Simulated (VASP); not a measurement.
Given:

```yaml
crystal:
  lattice:
    - [3.28003, 0.00000, 0.00000]
    - [-1.64002, 2.84059, 0.00000]
    - [0.00000, 0.00000, 25.35000]
  atoms:
    - { symbol: Mo, position: [0.66667, 0.33333, 0.37476] }
    - { symbol: Mo, position: [0.33333, 0.66667, 0.62524] }
    - { symbol: Se, position: [0.33333, 0.66667, 0.44088] }
    - { symbol: Se, position: [0.33333, 0.66667, 0.30862] }
    - { symbol: Se, position: [0.66667, 0.33333, 0.69138] }
    - { symbol: Se, position: [0.66667, 0.33333, 0.55912] }
```

Method: PBE GGA with D3 dispersion (Becke-Johnson damping), VASP's PBE PAW potentials (set 64) (plane waves; VASP). Numerical set-up: PREC = Normal, 400 eV cut-off, 12×12×1 Γ-centred mesh, Gaussian smearing of 0.050 eV, potentials Mo_sv Se.

**Question.** Predict the energy per atom (σ→0).

**Answer.** 
| Item | Value |
|---|---|
| energy per atom (σ→0) | -7.058 eV/atom |

Total energies compare only between runs with the same potentials, cut-off and functional.

The cell is a sheet with vacuum, built from MoSe2 (2H layered).
